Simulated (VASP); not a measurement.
Here is the system:

```yaml
crystal:
  lattice:
    - [5.19086, 0.00000, 0.00000]
    - [-2.59543, 4.49542, 0.00000]
    - [0.00000, 0.00000, 2.90742]
  atoms:
    - { symbol: Ta, position: [0.33333, 0.66667, 0.50000] }
    - { symbol: Ta, position: [0.66667, 0.33333, 0.50000] }
    - { symbol: Ta, position: [0.00000, 0.00000, 0.00000] }
    - { symbol: N, position: [0.39336, 0.00000, 0.00000] }
    - { symbol: N, position: [0.60664, 0.60664, 0.00000] }
    - { symbol: N, position: [0.00000, 0.39336, 0.00000] }
```

These are PBE GGA with D3 dispersion (Becke-Johnson damping), VASP's PBE PAW potentials (set 64) (plane waves; VASP) values and carry that method's errors. Settings: 520 eV cut-off, Gaussian smearing of 0.050 eV, potentials Ta_pv N.

Unless said otherwise, spin-orbit coupling is left out, though it shifts the bands of the heavy elements here.

Question: What does the run give for the band gap (along the path) with the smallest direct gap where there is one?

Answer: 
* **band gap (along the path)**: none (metal, semimetal or under 0.01 eV)

The absolute energy has meaning only against runs of the same code, potentials and settings.

The structure comes from a measured TaN entry (P-62m) of the Crystallography Open Database, whose conditions weren't checked. It was relaxed first.
